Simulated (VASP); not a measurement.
# TaAl5Au (P4/mmm) in VASP: notebook

One crystal, TaAl5Au, is run at these levels: PBE; tasks: single point.

Everything below comes from runs of VASP 6.6.1. Logs are shortened: lines on timing, memory, paths and dates and some standing lists are left out, and cuts for length are marked.

**1. The cell of the first run**

It takes space group P4/mmm (No. 123, tetragonal). Conventional cell: a = 3.912 Å, b = 3.912 Å, c = 7.913 Å, α = 90.00°, β = 90.00°, γ = 90.00°. Ta (site symmetry 4/mmm) has 12 Al at 2.77 to 2.88 Å as nearest neighbours. Al (site symmetry 2mm) has 2 Au at 2.68 Å and 6 Al at 2.77 to 2.88 Å and 2 Ta at 2.88 Å as nearest neighbours. Around Al (site symmetry 4/mmm) lie 4 Ta at 2.77 Å and 8 Al at 2.88 Å. Au (site symmetry 4/mmm) has 8 Al at 2.68 Å as nearest neighbours.

The cell was built by a generator and needn't be a form met in nature.

**2. Single point, PBE (species swapped into the TiGa5Co type (P4/mmm, No. 123))**

INCAR reads:

```
SYSTEM = TaAl5Au
  PREC = Accurate
  ENCUT = 520
  EDIFF = 1E-6
  ISMEAR = 0
  SIGMA = 0.1
  LREAL = .False.
  LASPH = .True.
  NELM = 100
  ALGO = Fast
  ISIF = 2
  LWAVE = .False.
  LCHARG = .False.
  GGA = PE
  NBANDS = 28
```

KPOINTS reads:

```
regular mesh
0
Gamma
  10 10 6
  0 0 0
```

POSCAR reads:

```
TaAl5Au
1.0
    3.9123522387      0.0000000000      0.0000000000
    0.0000000000      3.9123522387      0.0000000000
    0.0000000000      0.0000000000      7.9127295211
Ta Al Au
1 5 1
Direct
    0.0000000000      0.0000000000      0.0000000000
    0.0000000000      0.5000000000      0.2677801923
    0.0000000000      0.5000000000      0.7322198077
    0.5000000000      0.0000000000      0.2677801923
    0.5000000000      0.0000000000      0.7322198077
    0.5000000000      0.5000000000      0.0000000000
    0.0000000000      0.0000000000      0.5000000000
```

Potentials or basis: VASP PAW PBE potentials, release 64 (Ta_pv, Al, Au).

Command:

```bash
$ cat potpaw_PBE.64/Ta_pv/POTCAR potpaw_PBE.64/Al/POTCAR potpaw_PBE.64/Au/POTCAR > POTCAR
$ mpirun -np 1 vasp_std > vasp.out
```

OUTCAR:

```text
SYSTEM = TaAl5Au
   PREC = Accurate
   ENCUT = 520
   EDIFF = 1E-6
   ISMEAR = 0
   LREAL = .False.
   LASPH = .True.
   NELM = 100
   ISIF = 2
   GGA = PE

 ion  position               nearest neighbor table
   1  0.000  0.000  0.000-   6 2.77   6 2.77   6 2.77   6 2.77   2 2.88   2 2.88   3 2.88   3 2.88
                             4 2.88   5 2.88   4 2.88   5 2.88
   2  0.000  0.500  0.268-   7 2.68   7 2.68   4 2.77   4 2.77   4 2.77   4 2.77   1 2.88   1 2.88
                             6 2.88   6 2.88
   3  0.000  0.500  0.732-   7 2.68   7 2.68   5 2.77   5 2.77   5 2.77   5 2.77   1 2.88   1 2.88
                             6 2.88   6 2.88
   4  0.500  0.000  0.268-   7 2.68   7 2.68   2 2.77   2 2.77   2 2.77   2 2.77   1 2.88   1 2.88
                             6 2.88   6 2.88
   5  0.500  0.000  0.732-   7 2.68   7 2.68   3 2.77   3 2.77   3 2.77   3 2.77   1 2.88   1 2.88
                             6 2.88   6 2.88
   6  0.500  0.500  0.000-   1 2.77   1 2.77   1 2.77   1 2.77   5 2.88   2 2.88   4 2.88   5 2.88
                             3 2.88   2 2.88   3 2.88   4 2.88
   7  0.000  0.000  0.500-   2 2.68   3 2.68   4 2.68   5 2.68   2 2.68   3 2.68   4 2.68   5 2.68

  LATTYP: Found a simple tetragonal cell.
 ALAT       =     3.9123522387
 C/A-ratio  =     2.0224992634

  Lattice vectors:

 A1 = (   3.9123522387,   0.0000000000,   0.0000000000)
 A2 = (   0.0000000000,   3.9123522387,   0.0000000000)
 A3 = (   0.0000000000,   0.0000000000,   7.9127295211)

Analysis of symmetry for initial positions (statically):
=====================================================================
 Subroutine PRICEL returns:
 Original cell was already a primitive cell.

 Routine SETGRP: Setting up the symmetry group for a
 simple tetragonal supercell.

 Subroutine GETGRP returns: Found 16 space group operations
 (whereof 16 operations were pure point group operations)
 out of a pool of 16 trial point group operations.

The static configuration has the point symmetry D_4h.

Analysis of symmetry for dynamics (positions and initial velocities):
=====================================================================
 Subroutine PRICEL returns:
 Original cell was already a primitive cell.

 Routine SETGRP: Setting up the symmetry group for a
 simple tetragonal supercell.

 Subroutine GETGRP returns: Found 16 space group operations
 (whereof 16 operations were pure point group operations)
 out of a pool of 16 trial point group operations.

The dynamic configuration has the point symmetry D_4h.

 Subroutine INISYM returns: Found 16 space group operations
 (whereof 16 operations are pure point group operations),
 and found     1 'primitive' translations

----------------------------------------------------------------------------------------

[... 116 lines left out ...]
   EFERMI =   0.00;   METHOD = LEGACY
   ISMEAR =     0;   SIGMA  =   0.10  broadening in eV -4-tet -1-fermi 0-gaus
   EFERMI_NEDOS =   21; number of points for ismear=-14 and -15
   IALGO  =     68    algorithm
   IMIX   =      4    mixing-type and parameters
     AMIX     =   0.40;   BMIX     =  1.00
     AMIX_MAG =   1.60;   BMIX_MAG =  1.00
  volume/ion in A,a.u.               =      17.30       116.76
  Fermi-wavevector in a.u.,A,eV,Ry     =   1.102575  2.083564 16.540206  1.215671
  Thomas-Fermi vector in A             =   2.239020
   LORBIT       =      0    0 simple, 1 ext, 2 COOP (PROOUT), +10 PAW based schemes
   GGA     = PE    functional components
   LHFCALC =     F    Hartree Fock is set to
   AEXX    =    0.0000 exact exchange contribution
   IVDW    =     0    specifies the selected vdW correction
   LEPSILON=     F    determine dielectric tensor
   LRPA    =     F    only Hartree local field effects (RPA)
 non-spin polarized calculation
 RMM-DIIS sequential band-by-band and
 Gauss-broadening in eV      SIGMA  =   0.10
  energy-cutoff  :      520.00
  volume of cell :      121.12
 maximum number of plane-waves:      3284
 NGX is ok and might be reduce to    30
   NGX = 15   NGY = 15   NGZ = 29

 number of electron      37.0000003 magnetization

 Free energy of the ion-electron system (eV)
  ---------------------------------------------------
  ext. energy  EPLUGINS =         0.00000000
  ---------------------------------------------------
  free energy    TOTEN  =       -34.86362882 eV

  energy without entropy =      -34.85339551  energy(sigma->0) =      -34.85851217

 E-fermi :   7.5931     XC(G=0): -10.7189

 val. band max:        7.5896651007   @ k =   0.5000   0.3000   0.0000
 cond. band min:       7.6115821753   @ k =   0.2000   0.2000   0.1667
 fundamental gap:      0.0219170746
 Fermi energy:         7.5930725940

 k-point     1 :       0.0000    0.0000    0.0000
  band No.  band energies     occupation
      1     -26.9425      2.00000
      2     -26.9425      2.00000
      3     -26.8484      2.00000
      4      -3.0484      2.00000
      5      -0.7762      2.00000
      6      -0.1291      2.00000
[... 733 lines left out ...]
     27      12.7127      0.00000
     28      12.9216      0.00000

 [... further k-points ...]

------------------------ aborting loop because EDIFF is reached ----------------------------------------

  FORCE on cell =-STRESS in cart. coord.  units (eV):
  Direction    XX          YY          ZZ          XY          YZ          ZX
  --------------------------------------------------------------------------------------
  -------------------------------------------------------------------------------------
  Total       -0.0421726     -0.0421726     -0.0499091      0.0000000     -0.0000000     -0.0000000
  in kB       -0.5578775     -0.5578775     -0.6602191      0.0000000     -0.0000000     -0.0000000
  external PRESSURE =      -0.5919914 kB  Pullay stress =       0.0000000 kB

 VOLUME and BASIS-vectors are now :
 -----------------------------------------------------------------------------
  energy-cutoff  :      520.00
  volume of cell :      121.12
      direct lattice vectors                 reciprocal lattice vectors
     3.912352239  0.000000000  0.000000000     0.255600707  0.000000000  0.000000000
     0.000000000  3.912352239  0.000000000     0.000000000  0.255600707  0.000000000
     0.000000000  0.000000000  7.912729521     0.000000000  0.000000000  0.126378641

 POSITION                                       TOTAL-FORCE (eV/Angst)
 -----------------------------------------------------------------------------------
      0.00000      0.00000      0.00000         0.000000     -0.000000      0.000000
      0.00000      1.95618      2.11887         0.000000     -0.000000      0.008699
      0.00000      1.95618      5.79386        -0.000000     -0.000000     -0.008699
      1.95618      0.00000      2.11887         0.000000      0.000000      0.008699
      1.95618      0.00000      5.79386         0.000000     -0.000000     -0.008699
      1.95618      1.95618      0.00000         0.000000     -0.000000      0.000000
      0.00000      0.00000      3.95636         0.000000     -0.000000      0.000000
 -----------------------------------------------------------------------------------
    total drift:                                0.000000     -0.000000      0.000000

  FREE ENERGIE OF THE ION-ELECTRON SYSTEM (eV)
  ---------------------------------------------------
  free  energy   TOTEN  =       -34.8636288248 eV

  energy  without entropy=      -34.8533955138  energy(sigma->0) =      -34.85851217
```

stdout:

```text
POSCAR found type information on POSCAR TaAlAu
 POSCAR found :  3 types and       7 ions
 scaLAPACK will be used
 LDA part: xc-table for (Slater+PW92), standard interpolation
 POSCAR, INCAR and KPOINTS ok, starting setup
 FFT: planning ... GRIDC
 FFT: planning ... GRID_SOFT
 FFT: planning ... GRID
 WAVECAR not read
 entering main loop
```

It took 3.1 min on 1 thread of Intel Xeon Platinum 8488C (Sapphire Rapids), shared host; peak memory 0.42 GiB.

Results:

- Free energy: -34.8636 eV
- Pressure: -0.1 GPa
- Largest force: 0.009 eV/Å
- Band gap on the k mesh: none (metal or under the smearing width)

Forces in eV/Å, atoms in the order of the input:
```
Ta   0.000  0.000  0.000
Al   0.000  0.000  0.009
Al   0.000  0.000 -0.009
Al   0.000  0.000  0.009
Al   0.000  0.000 -0.009
Al   0.000  0.000  0.000
Au   0.000  0.000  0.000
```

The run has no spin-orbit coupling, so splittings on Au, Ta are missing.

**3. Single point, PBE (species swapped into the TiGa5Co type (P4/mmm, No. 123))**

INCAR reads:

```
  PREC = Accurate
  ENCUT = 520
  EDIFF = 1E-6
  ISMEAR = 0
  SIGMA = 0.1
  LREAL = False
  LASPH = True
  NELM = 100
  ALGO = Fast
  ISIF = 2
  LWAVE = False
  LCHARG = True
  GGA = PE
  LELF = True
  LVHAR = True
  NBANDS = 28
```

KPOINTS reads:

```
regular mesh
0
Gamma
  4 4 4
```

POSCAR reads:

```
TaAl5Au
1.0
    4.0000146600      0.0000000000      0.0000000000
    0.0000000000      4.0000146600      0.0000000000
    0.0000000000      0.0000000000      6.3961613500
Ta Al Au
1 5 1
Direct
    0.0000000000      0.0000000000      0.0000000000
    0.0000000000      0.5000000000      0.2980237600
    0.0000000000      0.5000000000      0.7019762400
    0.5000000000      0.0000000000      0.2980237600
    0.5000000000      0.0000000000      0.7019762400
    0.5000000000      0.5000000000      0.0000000000
    0.0000000000      0.0000000000      0.5000000000
```

Potentials or basis: VASP PAW PBE potentials, release 64 (Ta_pv, Al, Au).

Command:

```bash
$ cat potpaw_PBE.64/Ta_pv/POTCAR potpaw_PBE.64/Al/POTCAR potpaw_PBE.64/Au/POTCAR > POTCAR
$ mpirun -np 1 vasp_std > vasp.out
```

Run time: 48 s. Hardware: 1 thread of Intel Xeon Platinum 8375C at 2.90GHz (Ice Lake), shared host; peak memory 0.23 GiB.

The run converged. Its results:

```
Free energy            : -32.5264 eV
Pressure               : 29.3 GPa
Largest force          : 2.448 eV/Å
Band gap on the k mesh : none (metal or under the smearing width)
```

Forces on the atoms (eV/Å):
```
Ta   0.000  0.000  0.000
Al   0.000  0.000 -2.448
Al   0.000  0.000  2.448
Al   0.000  0.000 -2.448
Al   0.000  0.000  2.448
Al   0.000  0.000  0.000
Au   0.000  0.000  0.000
```

Stress tensor (GPa, compression positive):
```
27.53  0.00  0.00
 0.00 27.53  0.00
 0.00  0.00 32.73
```

Levels at points of the mesh, in eV from the Fermi level:
```tsv
k point	band 16	band 17	band 18	band 19	band 20	band 21
(0.00, 0.00, 0.00)	-1.96	-0.62	-0.44	0.16	0.42	0.77
(0.50, 0.00, 0.00)	-1.50	-1.29	-0.31	0.26	0.48	0.74
(0.50, 0.50, 0.00)	-3.99	-3.80	-3.80	-1.44	-1.35	0.95
(0.00, 0.00, 0.50)	-1.27	-1.27	-0.48	-0.11	0.28	0.28
(0.50, 0.00, 0.50)	-2.77	-0.96	0.09	0.36	0.39	1.14
(0.50, 0.50, 0.50)	-4.04	-2.82	-2.82	-0.08	-0.02	0.94
```

Caveat: the k mesh is coarse (spacing up to 0.39 Å⁻¹), so the values aren't converged; the pressure on the cell as given is tens of GPa; forces of over 1 eV/Å show positions far from the minimum, so gaps and moduli don't describe the material at rest. Spin-orbit coupling is left out, which matters for the levels of Au, Ta.
